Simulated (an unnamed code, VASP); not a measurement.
# WS2 (2H-WS2 monolayer) in two plane-wave programs

Aim: how closely do two programs agree when they are given the same cell, functional and k mesh? Of the first pair: The structure shown is the start of the unnamed-code relaxation below; VASP solves that cell, so the two are compared at the walk's first step.

Calculated with the unnamed code; plane waves, with VASP 6.6.1 beside it; PBE with D3(BJ).

### 1. Set-up

The cell holds 3 atoms: 2 S and 1 W. Its edges and angles: a = 3.180 Å, b = 3.180 Å, c = 30.751 Å, α = 90.0°, β = 90.0°, γ = 120.0°. Vacuum lies along c. The height across the vacuum is the one that the program set for its solve, not the one typed.

### 2. The unnamed code: relaxation, PBE with D3(BJ)

The unnamed code runs on its default PAW (the set named soft_2) files.

The two programs are compared at the cell with which this relaxation starts, whose forces are those of its first step.

input.yaml reads:

```yaml
crystal:
  lattice:
    - [3.18, 0.0, 0.0]
    - [-1.59, 2.753960784, 0.0]
    - [0.0, 0.0, 21.4756202324]
  atoms:
    - { symbol: S, position: [0.3333333333, 0.6666666667, 0.4190798637] }
    - { symbol: W, position: [0.0, 0.0, 0.5] }
    - { symbol: S, position: [0.3333333333, 0.6666666667, 0.5809201363] }
  periodic: [true, true, false]
kpoints:
  mp_grid: { grid: [12, 12, 1] }
hamiltonian:
  xc: pbe
  dispersion: d3bj
scf:
  occupations: { method: fermi_dirac, width: 0.05 }
  convergence: { dr2_threshold: 1.0e-09 }
relax:
  f_tol: 0.004
  max_steps: 90
  cell: {}
output:
  write_potential: true
  write_density: true
  volumetric_format: npy
```

On the command line:

```sh
dft run input.yaml --threads 4 --pin off --max-ram 6144MiB --backend cpu --events-out ev --progress --plain --runs-dir out
```

Numbers of over 12 decimals in the logs are rounded to 6 here.

What it wrote:

```text
Warning: crystal.periodic: the lattice vector that does not repeat stood 0.000° off the slab's normal, 21.476 Å along it as the deck builds it. The run solves the slab on a vector along the normal, 30.751 Å long, with every atom where it was (on the deck's vector they left 18.00 Å outside them, and the widest stretch free of ions among them is 1.74 Å). A fractional position that the run reports is one of the run's ce [...]
Warning: relax.cell: scf.convergence.dr2_threshold = 1e-9 eV is looser than the 1.65205205746e-10 eV advised for a relaxation that steers and ends on the stress (1e-10 eV for each atom of the cell: 3, times the square of relax.cell.stress_2d_tol = 0.05 N/m over 13.5 Å (the atoms' height at the walk's start and 5 Å past either face), 3.710e-2 GPa, over a crystal's default 0.05). What an SCF threshold leaves in a stress goes as its square root, and in the free energy as the threshold itself, and one threshold admits the most on a small cell: [figures from the program's tests cut] Set scf.convergence.dr2_threshold to 1.65205205746e-10 eV or tighter. [rest of the remark cut]
crystal.periodic: the lattice vector that does not repeat stood 0.000° off the slab's normal, 21.476 Å along it as the deck builds it. The run solves the slab on a vector along the normal, 30.751 Å long, with every atom where it was (on the deck's vector they left 18.00 Å outside them, and the widest stretch free of ions among them is 1.74 Å). A fractional position that the run reports is one of the run's cell, which [...]
Engine: dft, aarch64-unknown-linux-gnu
Pseudopotentials: kind: paw
Pseudopotential: S, paw, valence charge 6, recommended cutoff 420 eV (normal), S.paw
Pseudopotential: W, paw, valence charge 14, recommended cutoff 420 eV (normal), W.paw
Functional definition: PBE
  parameter kappa = 0.804
  parameter beta = 0.066725
  exchange = pbe_x(kappa = kappa, mu = beta*pi^2/3)
  correlation = pbe_c(beta = beta)
Crystal: 3 atoms, lattice volume = 269.307 Å³
Basis set: ecut = 420 eV, 5287 PW (Γ), exchange–correlation on 48×48×432 points (8 copies of the dense FFT grid, shifted against one another)
Bands: 17, of which v1, the nominal top of the filled ones, is band 13 counted from 1 (12 counted from 0)
Symmetry: 12 space group operations
Space group: P-6m2 (ITA 187), of the structure as read, at distance tolerance 6.5e-5 Å
k-points: 19 of 144 (time reversal used)
[...]
SCF iter   3: F=—  HF=-12192.356373 eV  |F-HF|=—  |Δ(HF+E_count)|=   1.69e-4  Δρ=2.63e-4  dr2=1.88e-4  ethr=4.26e-6  ⟨swp⟩=2.8  Hψ=548  notcnv=0
SCF iter   4: F=—  HF=-12192.356346 eV  |F-HF|=—  |Δ(HF+E_count)|=   2.73e-5  Δρ=9.11e-5  dr2=2.15e-5  ethr=7.23e-7  ⟨swp⟩=2.5  Hψ=533  notcnv=0
SCF iter   5: F=—  HF=-12192.356275 eV  |F-HF|=—  |Δ(HF+E_count)|=   7.08e-5  Δρ=1.80e-5  dr2=7.42e-7  ethr=8.28e-8  ⟨swp⟩=2.9  Hψ=656  notcnv=0
SCF iter   6: F=—  HF=-12192.356269 eV  |F-HF|=—  |Δ(HF+E_count)|=   5.60e-6  Δρ=3.07e-6  dr2=2.37e-8  ethr=2.85e-9  ⟨swp⟩=2.9  Hψ=697  notcnv=0
SCF iter   7: F=-12192.356269 eV  HF=-12192.356269 eV  |F-HF|=7.13e-10  |Δ(HF+E_count)|=   6.71e-9  Δρ=5.29e-7  dr2=6.81e-10  ethr=3.85e-12  ⟨swp⟩=12.4  Hψ=3315  notcnv=0
SCF 3 converged in 7 iterations: F = -12192.356269 eV  dr2 = 6.81e-10
relax step   3: F+E_penalty+E_count = -12192.35626926 eV  Δ(F+E_penalty+E_count) = -1.643e-2 eV  max|allowed force component| = 1.865e-1 eV/Å  Δτ_max = 0.0212 Å  P = -0.046 N/m  Ω = 267.103 Å³  energy of the carried Pulay correction = +6.612e-5 eV  fix = [c, alpha, beta]  reactions: c -0.000 N/m  (7 SCF iters, accepted)
[...]
relax step   4: F+E_penalty+E_count = -12192.35859248 eV  Δ(F+E_penalty+E_count) = -2.323e-3 eV  max|allowed force component| = 7.215e-3 eV/Å  Δτ_max = 0.0119 Å  P = +0.054 N/m  Ω = 265.711 Å³  energy of the carried Pulay correction = +1.082e-4 eV  fix = [c, alpha, beta]  reactions: c +0.000 N/m  (7 SCF iters, accepted)
[...]
relax step   5: F+E_penalty+E_count = -12192.35859605 eV  Δ(F+E_penalty+E_count) = -3.573e-6 eV  max|allowed force component| = 4.720e-5 eV/Å  Δτ_max = 0.0001 Å  P = -0.001 N/m  Ω = 265.827 Å³  energy of the carried Pulay correction = +1.047e-4 eV  fix = [c, alpha, beta]  reactions: c -0.000 N/m  (5 SCF iters, accepted)
[...]
relax step   6: F+E_penalty+E_count = -12192.35847946 eV  Δ(F+E_penalty+E_count) = +1.166e-4 eV  max|allowed force component| = 2.184e-5 eV/Å  Δτ_max = 0.0000 Å  P = +0.001 N/m  Ω = 265.827 Å³  fix = [c, alpha, beta]  reactions: c +0.000 N/m  stress off target by 1.12e-3 N/m on what of the cell is left free  SCF on the basis re-selected at this cell (its energy is not comparable with the rows above)  (4 SCF iters)
basis re-selected at this cell: Δ(F+E_penalty+E_count) = +1.166e-4 eV, ΔP = +0.002 N/m vs the last step (what re-selecting the basis moved, of the pressure what is left beyond the Pulay correction that the steps carried, after the strain that the cell walked since its last selection, with what the two solves' SCF thresholds leave and, on support functions, any second-order correction that the steps lacked; it is no m [...]
SCF converged after 4 iterations
Free energy (F): -12192.358479 eV
Harris-Foulkes:  -12192.358479 eV  (|F-HF|=6.15e-10)
Internal energy: -12192.358479 eV  (E = F + TS)
E sigma→0 (E₀):  -12192.358479 eV
Fermi energy:    -4.737077 eV
--- Per-component energies (eV) ---
  E_band       = -622.085193
  E_kinetic    = 666.303828
  E_local      = -45799.123573  (includes V_loc(G=0)·N_el)
  E_nonlocal   = 57.290623
  E_hartree    = 22501.746849
  E_xc         = -462.121933
  E_vxc        = -414.960732  (∫ρ·V_xc dr)
  E_paw        = -9763.127953  (= ΣΔE_a)
  E_vpaw       = -135.091737  (= ΣTr[D̂ρ^β])
  E_aug_tail   = -0.000062  (compensation charges beyond the density's cutoff)
  E_ewald      = 20607.603371
  E_disp       = -0.929631  (pairwise vdW)
  E_smearing   = -0.000000  (= −TS)
  E_closure    = 0.000000  (closes the sum)
  Σ components = -12192.358479   (vs F -12192.358479, Δ=0.00e0)
--- Forces (eV/Å), atoms counted from 1 ---
  atom   1  S      0.00000000    -0.00000000    -0.00002184
  atom   2  W      0.00000000     0.00000000    -0.00000000
  atom   3  S      0.00000000    -0.00000000     0.00002184
  max |Σ_I F_I| component: 2.31e-17 eV/Å
--- 2D stress c σ (N/m, compression-positive) ---
        0.001117      -0.000000      -0.000000
       -0.000000       0.001117      -0.000000
       -0.000000      -0.000000       0.000000
  P = ½ c Tr σ = 0.0011 N/m
--- Band table (eV; the first three rows and the last of 19) ---
  k-point 0: bands = [... 9 lower, -7.8800, -7.2533, -7.2533, -5.8191, -2.7468, -2.7468, -2.6149, -2.6149]
  k-point 1: bands = [... 9 lower, -8.2501, -7.4381, -7.0917, -5.8682, -2.9120, -2.8494, -2.7190, -2.5305]
  k-point 2: bands = [... 9 lower, -8.0680, -7.8681, -7.1090, -6.1102, -3.3440, -2.9422, -2.8380, -2.0374]
  k-point 18: bands = [... 9 lower, -9.5819, -8.9743, -8.1156, -5.6865, -3.7663, -2.3938, -1.6156, -0.0475]
--- Relaxed structure (5 steps of the walk, 5 accepted, 1 SCFs on fresh bases) ---
  F+E_penalty+E_count = -12192.35847946 eV   max|allowed force component| = 2.184e-5 eV/Å   (the final SCF, on the basis selected at the relaxed cell)
  cell:  # Å, volume = 265.8270 Å³
    - [3.159388, 0, 0]
    - [-1.579694, 2.736110, 0]
    - [0, 0, 30.751240]
  atoms:
    - { symbol: S, position: [0.333333, 0.666667, 0.297931] }
    - { symbol: W, position: [-2.467162276908883e-17, 1.6447748509494774e-17, 0.349183] }
    - { symbol: S, position: [0.333333, 0.666667, 0.400435] }
```

The job ended after 12 s (4 threads of Arm Neoverse V2, shared host).

### 3. VASP: single point, PBE with D3(BJ), start cell, pair 1

The same cell, functional, mesh and smearing now go to VASP, with its own data sets.

Lines of VASP's logs that name or quote its potential files are left out.

INCAR reads:

```
SYSTEM = WS2
PREC = Accurate
ENCUT = 520
EDIFF = 1E-06
NELM = 120
ISMEAR = -1
SIGMA = 0.05
LREAL = .FALSE.
ALGO = Normal
GGA = PE
IVDW = 12
NBANDS = 15
LASPH = .TRUE.
LORBIT = 11
LWAVE = .FALSE.
LCHARG = .FALSE.
ISIF = 2
LDIPOL = .TRUE.
IDIPOL = 3
DIPOL = 0.5 0.5 0.349
LVHAR = .TRUE.
GGA_COMPAT = .FALSE.
EFERMI = MIDGAP
NELMDL = -8
```

POSCAR reads:

```
WS2
1.0
    3.1800000000      0.0000000000      0.0000000000
   -1.5900000000      2.7539610000      0.0000000000
    0.0000000000      0.0000000000     30.7512400000
S W
2 1
Direct
    0.3333333333      0.6666666667      0.2926711248
    0.3333333333      0.6666666667      0.4056948598
    0.0000000000      0.0000000000      0.3491829923
```

KPOINTS reads:

```
Automatic mesh
0
Gamma
12 12 1
0 0 0
```

The projector-augmented-wave data sets are S and W (PBE family, release 64).

On the command line:

```sh
mpirun -np 1 vasp_std
```

What it wrote:

```text
[banner, memory and clock lines left out]
running    1 mpi-ranks, on    1 nodes
 distrk:  each k-point on    1 cores,    1 groups
 distr:  one band on    1 cores,    1 groups

 POSCAR found type information on POSCAR S W
 POSCAR found :  2 types and       3 ions
 LDA part: xc-table for (Slater+PW92), standard interpolation
 POSCAR, INCAR and KPOINTS ok, starting setup
 FFT: planning ... GRIDC
 FFT: planning ... GRID_SOFT
 FFT: planning ... GRID
 WAVECAR not read
 entering main loop
       N       E                     dE             d eps       ncg     rms          rms(c)
DAV:   1     0.132428023219E+03    0.13243E+03   -0.56464E+03   570   0.842E+02
DAV:   2    -0.664397648437E+01   -0.13907E+03   -0.12970E+03  1025   0.155E+02
DAV:   3    -0.245676614247E+02   -0.17924E+02   -0.17778E+02   809   0.700E+01
DAV:   4    -0.249399381430E+02   -0.37228E+00   -0.36951E+00   768   0.127E+01
DAV:   5    -0.249492163554E+02   -0.92782E-02   -0.92729E-02   781   0.195E+00
DAV:   6    -0.249496557844E+02   -0.43943E-03   -0.43940E-03   797   0.430E-01
DAV:   7    -0.249496743477E+02   -0.18563E-04   -0.18563E-04   810   0.840E-02
DAV:   8    -0.249496753912E+02   -0.10435E-05   -0.10434E-05   773   0.192E-02    0.222E+01
DAV:   9    -0.236631164623E+02    0.12866E+01   -0.44792E+00   853   0.159E+01    0.951E+00
DAV:  10    -0.235365983237E+02    0.12652E+00   -0.29309E+00   783   0.135E+01    0.622E+00
DAV:  11    -0.232426076905E+02    0.29399E+00   -0.43703E-01   726   0.584E+00    0.910E-01
DAV:  12    -0.232460408129E+02   -0.34331E-02   -0.70797E-02   780   0.177E+00    0.430E-01
DAV:  13    -0.232430076898E+02    0.30331E-02   -0.54285E-03   794   0.596E-01    0.151E-01
DAV:  14    -0.232424356096E+02    0.57208E-03   -0.12611E-03   773   0.226E-01    0.425E-02
DAV:  15    -0.232422090894E+02    0.22652E-03   -0.32380E-04   801   0.119E-01    0.570E-02
DAV:  16    -0.232421598934E+02    0.49196E-04   -0.18694E-04   717   0.739E-02    0.234E-02
DAV:  17    -0.232422736285E+02   -0.11374E-03   -0.21809E-05   598   0.292E-02    0.829E-03
DAV:  18    -0.232424072268E+02   -0.13360E-03   -0.22925E-05   682   0.226E-02    0.998E-03
DAV:  19    -0.232425316281E+02   -0.12440E-03   -0.97291E-06   640   0.144E-02    0.661E-03
DAV:  20    -0.232425730920E+02   -0.41464E-04   -0.14200E-06   648   0.521E-03    0.515E-03
DAV:  21    -0.232425962273E+02   -0.23135E-04   -0.75470E-07   534   0.354E-03    0.217E-03
DAV:  22    -0.232426035105E+02   -0.72833E-05   -0.43464E-07   595   0.289E-03    0.156E-03
DAV:  23    -0.232426123547E+02   -0.88442E-05   -0.30693E-07   524   0.249E-03    0.152E-03
DAV:  24    -0.232426129772E+02   -0.62242E-06   -0.25811E-08   614   0.975E-04
   1 F= -.24127824E+02 E0= -.24127824E+02  d E =-.702875E-07
```

(Part 1 of 2 ends here.)

[Lines on the potential files, build, host, timing and source positions are cut from VASP's logs without a mark.]

[Logs are printed without paths, hosts, clocks, repeated set-up lines and the standing remarks that a program may print on its own settings, such as how far it seeks lower states.]

[Hosts, paths, dates, database ids (printed as entryN), source tags and the programs' standing remarks are cut or masked in the printed files.]

[VASP runs that did not converge can be left out without a line of their own.]
